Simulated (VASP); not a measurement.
Level of theory: PBE GGA, VASP's PBE PAW potentials (set 64) (plane waves; VASP 6.6.1).

The input files of a VASP run:

**INCAR**
```
SYSTEM = MgZn35O36
PREC = Normal
ENCUT = 400
EDIFF = 1E-5
NELM = 100
ALGO = Fast
LREAL = Auto
LASPH = .TRUE.
ISMEAR = 0
SIGMA = 0.05
GGA = PE
LMAXMIX = 4
LWAVE = .TRUE.
LCHARG = .FALSE.
NELMIN = 4
ISYM = 0
IBRION = 2
ISIF = 2
NSW = 60
EDIFFG = -0.03
```

**POSCAR**
```
MgZn35O36
1
    4.9323206973    -8.5430314063     0.0000000000
    4.9323206973     8.5430314063     0.0000000000
    0.0000000000     0.0000000000    10.5847754337
Zn O Mg
35 36 1
Direct
  0.2222220000   0.1111110000   0.2500000000
  0.1111110000   0.2222220000   0.0000000000
  0.2222220000   0.1111110000   0.7500000000
  0.1111110000   0.2222220000   0.5000000000
  0.2222220000   0.4444440000   0.2500000000
  0.1111110000   0.5555560000   0.0000000000
  0.2222220000   0.4444440000   0.7500000000
  0.1111110000   0.5555560000   0.5000000000
  0.2222220000   0.7777780000   0.2500000000
  0.1111110000   0.8888890000   0.0000000000
  0.2222220000   0.7777780000   0.7500000000
  0.1111110000   0.8888890000   0.5000000000
  0.5555560000   0.1111110000   0.2500000000
  0.4444440000   0.2222220000   0.0000000000
  0.5555560000   0.1111110000   0.7500000000
  0.4444440000   0.2222220000   0.5000000000
  0.5555560000   0.4444440000   0.2500000000
  0.4444440000   0.5555560000   0.0000000000
  0.5555560000   0.4444440000   0.7500000000
  0.5555560000   0.7777780000   0.2500000000
  0.4444440000   0.8888890000   0.0000000000
  0.5555560000   0.7777780000   0.7500000000
  0.4444440000   0.8888890000   0.5000000000
  0.8888890000   0.1111110000   0.2500000000
  0.7777780000   0.2222220000   0.0000000000
  0.8888890000   0.1111110000   0.7500000000
  0.7777780000   0.2222220000   0.5000000000
  0.8888890000   0.4444440000   0.2500000000
  0.7777780000   0.5555560000   0.0000000000
  0.8888890000   0.4444440000   0.7500000000
  0.7777780000   0.5555560000   0.5000000000
  0.8888890000   0.7777780000   0.2500000000
  0.7777780000   0.8888890000   0.0000000000
  0.8888890000   0.7777780000   0.7500000000
  0.7777780000   0.8888890000   0.5000000000
  0.2222220000   0.1111110000   0.4410000000
  0.1111110000   0.2222220000   0.1910000000
  0.2222220000   0.1111110000   0.9410000000
  0.1111110000   0.2222220000   0.6910000000
  0.2230370000   0.4445880000   0.4365480000
  0.1111110000   0.5555560000   0.1910000000
  0.2222220000   0.4444440000   0.9410000000
  0.1111110000   0.5555560000   0.6910000000
  0.2222220000   0.7777780000   0.4410000000
  0.1111110000   0.8888890000   0.1910000000
  0.2222220000   0.7777780000   0.9410000000
  0.1111110000   0.8888890000   0.6910000000
  0.5555560000   0.1111110000   0.4410000000
  0.4444440000   0.2222220000   0.1910000000
  0.5555560000   0.1111110000   0.9410000000
  0.4444440000   0.2222220000   0.6910000000
  0.5520270000   0.4441260000   0.4382520000
  0.4444440000   0.5555560000   0.1910000000
  0.5555560000   0.4444440000   0.9410000000
  0.4470010000   0.5578400000   0.6929260000
  0.5553270000   0.7725700000   0.4416310000
  0.4444440000   0.8888890000   0.1910000000
  0.5555560000   0.7777780000   0.9410000000
  0.4444440000   0.8888890000   0.6910000000
  0.8888890000   0.1111110000   0.4410000000
  0.7777780000   0.2222220000   0.1910000000
  0.8888890000   0.1111110000   0.9410000000
  0.7777780000   0.2222220000   0.6910000000
  0.8888890000   0.4444440000   0.4410000000
  0.7777780000   0.5555560000   0.1910000000
  0.8888890000   0.4444440000   0.9410000000
  0.7777780000   0.5555560000   0.6910000000
  0.8888890000   0.7777780000   0.4410000000
  0.7777780000   0.8888890000   0.1910000000
  0.8888890000   0.7777780000   0.9410000000
  0.7777780000   0.8888890000   0.6910000000
  0.4398020000   0.5552580000   0.4992950000
```

### KPOINTS
```
Automatic mesh
0
Gamma
1 1 1
0 0 0
```

POTCAR, in this order: Zn O Mg (PBE.64 set). Program: vasp_gam.

What VASP printed:

OSZICAR:
```
       N       E                     dE             d eps       ncg     rms          rms(c)
DAV:   1     0.106424229504E+05    0.10642E+05   -0.24626E+05   764   0.231E+03
DAV:   2     0.238688652508E+04   -0.82555E+04   -0.78942E+04   764   0.667E+02
DAV:   3    -0.317916847645E+02   -0.24187E+04   -0.22515E+04   786   0.284E+02
DAV:   4    -0.369489212663E+03   -0.33770E+03   -0.33107E+03   848   0.115E+02
DAV:   5    -0.381980513891E+03   -0.12491E+02   -0.12401E+02   848   0.219E+01    0.602E+01
RMM:   6    -0.321995050664E+03    0.59985E+02   -0.22088E+02   764   0.221E+01    0.443E+01
RMM:   7    -0.323208842897E+03   -0.12138E+01   -0.32582E+01   764   0.123E+01    0.178E+01
RMM:   8    -0.322795054583E+03    0.41379E+00   -0.52655E+00   764   0.453E+00    0.120E+01
RMM:   9    -0.322807809744E+03   -0.12755E-01   -0.19628E+00   764   0.359E+00    0.160E+00
RMM:  10    -0.322784590597E+03    0.23219E-01   -0.72011E-01   780   0.112E+00    0.706E-01
RMM:  11    -0.322793078711E+03   -0.84881E-02   -0.10623E-01   773   0.632E-01    0.278E-01
RMM:  12    -0.322800811437E+03   -0.77327E-02   -0.26845E-02   792   0.235E-01    0.263E-01
RMM:  13    -0.322799311633E+03    0.14998E-02   -0.13593E-02   764   0.142E-01    0.131E-01
RMM:  14    -0.322799562081E+03   -0.25045E-03   -0.31105E-03   793   0.768E-02    0.968E-02
RMM:  15    -0.322799574478E+03   -0.12397E-04   -0.74450E-04   793   0.330E-02    0.715E-02
RMM:  16    -0.322799536272E+03    0.38206E-04   -0.30941E-04   716   0.307E-02    0.184E-02
RMM:  17    -0.322799537923E+03   -0.16508E-05   -0.30511E-05   530   0.105E-02
   1 F= -.32279954E+03 E0= -.32279954E+03  d E =-.322800E+03
       N       E                     dE             d eps       ncg     rms          rms(c)
DAV:   1    -0.322798002572E+03    0.15337E-02   -0.23695E+01   856   0.906E+00    0.103E+00
RMM:   2    -0.322862539001E+03   -0.64536E-01   -0.71101E-01   764   0.166E+00    0.692E-01
RMM:   3    -0.322866393556E+03   -0.38546E-02   -0.88468E-02   764   0.610E-01    0.354E-01
RMM:   4    -0.322865680536E+03    0.71302E-03   -0.11224E-02   796   0.224E-01    0.257E-01
RMM:   5    -0.322865103746E+03    0.57679E-03   -0.32752E-03   764   0.116E-01    0.948E-02
RMM:   6    -0.322865160417E+03   -0.56672E-04   -0.10316E-03   772   0.534E-02    0.598E-02
RMM:   7    -0.322865134822E+03    0.25596E-04   -0.26579E-04   749   0.278E-02    0.232E-02
RMM:   8    -0.322865141200E+03   -0.63789E-05   -0.71124E-05   595   0.125E-02
   2 F= -.32286514E+03 E0= -.32286514E+03  d E =-.656033E-01
       N       E                     dE             d eps       ncg     rms          rms(c)
DAV:   1    -0.322862528794E+03    0.26060E-02   -0.26860E+00   840   0.304E+00    0.339E-01
RMM:   2    -0.322869521284E+03   -0.69925E-02   -0.77206E-02   764   0.549E-01    0.230E-01
RMM:   3    -0.322869896025E+03   -0.37474E-03   -0.94833E-03   764   0.201E-01    0.116E-01
RMM:   4    -0.322869809082E+03    0.86943E-04   -0.11420E-03   793   0.726E-02    0.842E-02
RMM:   5    -0.322869745415E+03    0.63668E-04   -0.36251E-04   752   0.384E-02    0.297E-02
RMM:   6    -0.322869751161E+03   -0.57464E-05   -0.97097E-05   653   0.174E-02
   3 F= -.32286975E+03 E0= -.32286975E+03  d E =-.702132E-01
       N       E                     dE             d eps       ncg     rms          rms(c)
DAV:   1    -0.322869992036E+03   -0.24662E-03   -0.35237E+00   808   0.360E+00    0.362E-01
RMM:   2    -0.322877142263E+03   -0.71502E-02   -0.80339E-02   764   0.588E-01    0.238E-01
RMM:   3    -0.322877504951E+03   -0.36269E-03   -0.97414E-03   764   0.212E-01    0.120E-01
RMM:   4    -0.322877415065E+03    0.89886E-04   -0.11897E-03   787   0.766E-02    0.808E-02
RMM:   5    -0.322877358076E+03    0.56989E-04   -0.36502E-04   762   0.404E-02    0.260E-02
RMM:   6    -0.322877363097E+03   -0.50211E-05   -0.10436E-04   681   0.184E-02    0.155E-02
RMM:   7    -0.322877361532E+03    0.15652E-05   -0.27843E-05   504   0.959E-03
   4 F= -.32287736E+03 E0= -.32287736E+03  d E =-.761037E-02
       N       E                     dE             d eps       ncg     rms          rms(c)
DAV:   1    -0.322877231030E+03    0.13207E-03   -0.28127E-01   856   0.102E+00    0.996E-02
RMM:   2    -0.322877807983E+03   -0.57695E-03   -0.64609E-03   764   0.167E-01    0.679E-02
RMM:   3    -0.322877835186E+03   -0.27203E-04   -0.77970E-04   764   0.601E-02    0.352E-02
RMM:   4    -0.322877826553E+03    0.86330E-05   -0.96183E-05   700   0.220E-02
   5 F= -.32287783E+03 E0= -.32287783E+03  d E =-.807539E-02
       N       E                     dE             d eps       ncg     rms          rms(c)
DAV:   1    -0.322877810511E+03    0.24675E-04   -0.78615E-03   864   0.179E-01    0.230E-02
RMM:   2    -0.322877825118E+03   -0.14607E-04   -0.18988E-04   764   0.307E-02    0.178E-02
RMM:   3    -0.322877825284E+03   -0.16538E-06   -0.22130E-05   468   0.107E-02    0.839E-03
RMM:   4    -0.322877824801E+03    0.48237E-06   -0.50382E-06   440   0.639E-03
   6 F= -.32287782E+03 E0= -.32287782E+03  d E =-.807364E-02
       N       E                     dE             d eps       ncg     rms          rms(c)
DAV:   1    -0.322878604072E+03   -0.77879E-03   -0.58084E-01   800   0.144E+00    0.120E-01
RMM:   2    -0.322879422287E+03   -0.81822E-03   -0.89601E-03   764   0.197E-01    0.784E-02
RMM:   3    -0.322879472319E+03   -0.50032E-04   -0.11059E-03   764   0.709E-02    0.400E-02
RMM:   4    -0.322879466856E+03    0.54636E-05   -0.12571E-04   721   0.259E-02    0.261E-02
RMM:   5    -0.322879463269E+03    0.35864E-05   -0.37248E-05   540   0.139E-02
   7 F= -.32287946E+03 E0= -.32287946E+03  d E =-.163847E-02
       N       E                     dE             d eps       ncg     rms          rms(c)
DAV:   1    -0.322879061776E+03    0.40508E-03   -0.58887E-01   800   0.145E+00    0.123E-01
RMM:   2    -0.322879891463E+03   -0.82969E-03   -0.91054E-03   764   0.198E-01    0.821E-02
RMM:   3    -0.322879944010E+03   -0.52547E-04   -0.11295E-03   764   0.714E-02    0.409E-02
RMM:   4    -0.322879938970E+03    0.50397E-05   -0.12710E-04   721   0.258E-02    0.287E-02
RMM:   5    -0.322879935139E+03    0.38319E-05   -0.40279E-05   549   0.137E-02
   8 F= -.32287994E+03 E0= -.32287994E+03  d E =-.211034E-02
       N       E                     dE             d eps       ncg     rms          rms(c)
DAV:   1    -0.322879772580E+03    0.16639E-03   -0.59822E-01   800   0.145E+00    0.118E-01
RMM:   2    -0.322880717574E+03   -0.94499E-03   -0.10400E-02   764   0.197E-01    0.648E-02
RMM:   3    -0.322880769148E+03   -0.51574E-04   -0.12449E-03   764   0.727E-02    0.360E-02
RMM:   4    -0.322880763593E+03    0.55552E-05   -0.13128E-04   713   0.251E-02    0.235E-02
RMM:   5    -0.322880759805E+03    0.37881E-05   -0.39290E-05   546   0.137E-02
   9 F= -.32288076E+03 E0= -.32288076E+03  d E =-.824666E-03
       N       E                     dE             d eps       ncg     rms          rms(c)
DAV:   1    -0.322880280305E+03    0.48329E-03   -0.38136E-01   816   0.116E+00    0.964E-02
RMM:   2    -0.322880883580E+03   -0.60328E-03   -0.66568E-03   764   0.158E-01    0.537E-02
RMM:   3    -0.322880917836E+03   -0.34256E-04   -0.80296E-04   764   0.584E-02    0.290E-02
RMM:   4    -0.322880914944E+03    0.28917E-05   -0.85905E-05   669   0.201E-02
  10 F= -.32288091E+03 E0= -.32288091E+03  d E =-.979806E-03
```

### OUTCAR
```
------------------------ aborting loop because EDIFF is reached ----------------------------------------
  FORCE on cell =-STRESS in cart. coord.  units (eV):
  Direction    XX          YY          ZZ          XY          YZ          ZX
  --------------------------------------------------------------------------------------
  Total      -22.0430313    -21.5733636    -25.5934786     -0.0007775     -0.0073419     -0.0007685
  in kB      -39.5919549    -38.7483748    -45.9689884     -0.0013965     -0.0131869     -0.0013804
  external PRESSURE =     -41.4364394 kB  Pullay stress =       0.0000000 kB
  volume of cell :      892.02
      direct lattice vectors                 reciprocal lattice vectors
     4.932320697 -8.543031406  0.000000000     0.101372159 -0.058527234  0.000000000
     4.932320697  8.543031406  0.000000000     0.101372159  0.058527234  0.000000000
     0.000000000  0.000000000 10.584775434     0.000000000  0.000000000  0.094475316
  FREE ENERGIE OF THE ION-ELECTRON SYSTEM (eV)
  ---------------------------------------------------
  free  energy   TOTEN  =      -322.8809149445 eV

  energy  without entropy=     -322.8809149445  energy(sigma->0) =     -322.88091494

 reached required accuracy - stopping structural energy minimisation
```
(Selected blocks of OUTCAR.)

CONTCAR:
```
MgZn35O36
   1.00000000000000
     4.9323206972999998   -8.5430314063000008    0.0000000000000000
     4.9323206972999998    8.5430314063000008    0.0000000000000000
     0.0000000000000000    0.0000000000000000   10.5847754337000008
  Zn              O               Mg
    35    36     1
Direct
     0.2222132045479319    0.1110816361384500    0.2507610494007366
     0.1110771519610436    0.2221182464983636    0.0005750749159127
     0.2222884391369847    0.1111705692811841    0.7504865192590116
     0.1106971673900374    0.2226683417858865    0.5001259242291825
     0.2214276509942654    0.4440645250158783    0.2512190328950735
     0.1110552809290710    0.5556523938004165    0.0005495250353743
     0.2231742967498379    0.4449662146578439    0.7507614818391463
     0.1104858648395008    0.5546546904353810    0.5001279428018021
     0.2222128960884293    0.7777580710211961    0.2507925660817227
     0.1111126126816139    0.8888591889187294    0.0007483103975260
     0.2223876639166770    0.7778136601972528    0.7505416460969661
     0.1110395230689632    0.8887622390047244    0.5008269335292376
     0.5556274465938363    0.1111562509983720    0.2506218961452887
     0.4444362770624324    0.2222056494153009    0.0007258761479532
     0.5554462452111021    0.1110487428144111    0.7505731913239929
     0.4449776913547356    0.2225604658393317    0.5003271040671368
     0.5557279364564515    0.4440637655437620    0.2513136419580467
     0.4445920348632240    0.5557223582801002    0.0012625098242697
     0.5549749421706319    0.4450388811478077    0.7505879515161671
     0.5558508154892113    0.7783146804137999    0.2513763493597950
     0.4444556192201751    0.8888235920764777    0.0009012064998896
     0.5550639298704227    0.7767163788030286    0.7505826592960068
     0.4452514815554351    0.8890046067468231    0.5003985286813863
     0.8888568027776174    0.1111238744833484    0.2506926363075556
     0.7777880566176359    0.2222514406521910    0.0007704662850377
     0.8890280242406234    0.1111154715810233    0.7505660793248221
     0.7777074389971530    0.2221574155587442    0.5009960133504645
     0.8888146017317521    0.4444224585132796    0.2506262098632066
     0.7777926833036809    0.5555496021919252    0.0008166981869369
     0.8889026879753168    0.4446156548117541    0.7504965169682150
     0.7766657456806813    0.5546788930429355    0.5002210156906522
     0.8889320616008221    0.7777314842325318    0.2508095355562980
     0.7777459941394556    0.8888789887597747    0.0008434890202190
     0.8887857194566987    0.7776945942902539    0.7504998909735244
     0.7768592321802131    0.8886212858066164    0.5004311902042285
     0.2221571326954762    0.1111583269124739    0.4403241016721434
     0.1109667536581347    0.2220962795511855    0.1902053921189394
     0.2222299404344587    0.1110051896274890    0.9400366869427691
     0.1113920065688456    0.2225941616778288    0.6899995098747278
     0.2239283324664044    0.4454128024041906    0.4407803425913125
     0.1109757608792686    0.5556088502318087    0.1902300881603601
     0.2223472094456551    0.4445025815796357    0.9402102683607382
     0.1112235922184840    0.5554609278650680    0.6899629484644633
     0.2223411908624197    0.7775705313113628    0.4402727917306032
     0.1110720302450091    0.8888176619798701    0.1903038423238435
     0.2223225257308752    0.7779166654037840    0.9401005321704557
     0.1111373096240269    0.8888938333422829    0.6903334450800673
     0.5556134313371511    0.1110207307559774    0.4401062440713178
     0.4445036314119156    0.2222059179828228    0.1903275279585382
     0.5555731158517453    0.1110625028178957    0.9402049409634682
     0.4445610005704010    0.2225817942264177    0.6900755289912742
     0.5540896189629353    0.4450694812623059    0.4409184069066950
     0.4443646955945191    0.5555527923276614    0.1912473869607347
     0.5555293890961763    0.4444830986777201    0.9400690235801313
     0.4442927765875782    0.5555083106573849    0.6874694630195182
     0.5543759932275080    0.7755168150033772    0.4410099890184938
     0.4445455718420032    0.8888798550015741    0.1905057000981755
     0.5555783026156756    0.7777957144062818    0.9400713940206979
     0.4445829739635604    0.8887737528326500    0.6900669184638391
     0.8884568547464533    0.1107888123125794    0.4401138980798575
     0.7777326426540885    0.2221981131944590    0.1902559693648467
     0.8888099476075957    0.1110679776349148    0.9401242256831350
     0.7778289203689178    0.2223144227430868    0.6903147647178788
     0.8884369360134163    0.4442522621972009    0.4400878615472735
     0.7775788509080059    0.5555087097998055    0.1903658194965630
     0.8887874601812085    0.4443843430388609    0.9399916516403384
     0.7773891928027907    0.5553709582010046    0.6899813765331249
     0.8885959159558948    0.7775154057304082    0.4402861434657157
     0.7776574732070304    0.8888065924827404    0.1904640464420121
     0.8889266004761288    0.7777862443556077    0.9401832299641985
     0.7775710997232370    0.8888081281447189    0.6901498667747937
     0.4440405986113372    0.5552471395666689    0.4995440097142481
```

### OUTCAR
```
 val. band max:        0.9047559819   @ k =   0.0000   0.0000   0.0000

 cond. band min:       1.6568502843   @ k =   0.0000   0.0000   0.0000


 Fermi energy:         1.1643188132

 k-point     1 :       0.0000    0.0000    0.0000
  band No.  band energies     occupation
      1     -16.8349      2.00000
      2     -16.5148      2.00000
      3     -16.5064      2.00000
      4     -16.4089      2.00000
      5     -16.4067      2.00000
      6     -16.4060      2.00000
      7     -16.3943      2.00000
      8     -16.3920      2.00000
      9     -16.3695      2.00000
     10     -16.2165      2.00000
     11     -16.2154      2.00000
     12     -16.2135      2.00000
     13     -16.2127      2.00000
     14     -16.2121      2.00000
     15     -16.2114      2.00000
     16     -16.2095      2.00000
     17     -16.2083      2.00000
     18     -16.1940      2.00000
     19     -16.1850      2.00000
     20     -16.1836      2.00000
     21     -16.1683      2.00000
     22     -16.1500      2.00000
     23     -16.0695      2.00000
     24     -16.0662      2.00000
     25     -16.0586      2.00000
     26     -16.0563      2.00000
     27     -16.0440      2.00000
     28     -16.0427      2.00000
     29     -16.0407      2.00000
     30     -16.0288      2.00000
     31     -16.0235      2.00000
     32     -16.0222      2.00000
     33     -16.0207      2.00000
     34     -15.9753      2.00000
     35     -15.9725      2.00000
     36     -15.9492      2.00000
     37      -4.9410      2.00000
     38      -4.9399      2.00000
     39      -4.9396      2.00000
     40      -4.9392      2.00000
     41      -4.9338      2.00000
     42      -4.9332      2.00000
     43      -4.9248      2.00000
     44      -4.9246      2.00000
     45      -4.9223      2.00000
     46      -4.9049      2.00000
     47      -4.9044      2.00000
     48      -4.8867      2.00000
     49      -4.8564      2.00000
     50      -4.8431      2.00000
     51      -4.8429      2.00000
...
```

At this cut-off the stress carries a Pulay error, which pulls relaxed volumes low. The supercell is sampled at Γ alone, which is coarse: total energies, pressure and levels can be off, energies of defects by several tenths of an eV.

The cell is a supercell with a defect, built from ZnO (wurtzite): Mg_Zn. The run is not spin-polarised, so no state with unpaired spins was tried.
